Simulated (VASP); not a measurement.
Input:

```
Ca3Zn
1.0
    4.98487     0.00000     0.00000
    0.00000     4.98487     0.00000
    0.00000     0.00000     4.98487
Ca Zn
3 1
Direct
  0.50000   0.50000   0.00000
  0.00000   0.50000   0.50000
  0.50000   0.00000   0.50000
  0.00000   0.00000   0.00000
```

All values below come from PBEsol GGA, VASP's PBE PAW potentials (set 64) (plane waves; VASP). Numerical set-up: 400 eV cut-off, 7×7×7 Γ-centred mesh, tetrahedra with Blöchl corrections, potentials Ca_sv Zn, 25 bands for the cell's 42 electrons.

**Question.** Tabulate the total density of states (states/eV per cell) against energy (eV; zero at the valence-band maximum or, without a gap, the Fermi level).

**Answer.** 
```
E (eV) | DOS (states/eV)
    -9.94 |  0.00
    -9.58 |  0.00
    -9.23 |  0.00
    -8.87 |  0.00
    -8.60 |  0.00
    -8.25 |  0.00
    -7.89 |  0.00
    -7.53 |  0.00
    -7.18 |  0.00
    -6.82 | ############################## 13.9
    -6.55 |  0.00
    -6.19 |  0.00
    -5.84 |  0.00
    -5.48 |  0.00
    -5.12 | # 0.38
    -4.77 | ## 0.73
    -4.41 | ### 1.33
    -4.14 | #### 1.82
    -3.79 | ##### 2.15
    -3.43 |  0.00
    -3.07 |  0.00
    -2.71 | # 0.43
    -2.36 | ### 1.15
    -2.09 | ##### 2.12
    -1.73 | ### 1.55
    -1.38 | ## 1.06
    -1.02 | ##### 2.28
    -0.66 | ##### 2.53
    -0.31 | ###### 2.74
     0.05 | ############ 5.54
     0.32 | ########### 4.85
     0.68 | #### 1.78
     1.03 | ############## 6.58
     1.39 | ######### 4.04
     1.75 |  0.07
     2.10 |  0.00
     2.37 |  0.00
     2.73 |  0.00
     3.08 |  0.00
     3.44 |  0.00
```
With only 25 bands the DOS above the Fermi level is incomplete: the fall to 0.07 at 1.75 eV and the zeros from 2.10 eV up mark where the computed bands run out, not a gap. The empty states, largely Ca d, continue through that range.

Within 2 eV below the Fermi level the largest weight inside VASP's projection spheres is Ca d, then Zn p.

The structure comes from a computed database's Ca3Zn entry (Pm-3m); how it stands against other phases isn't given here. It was relaxed first, which changed the volume by -5 %.
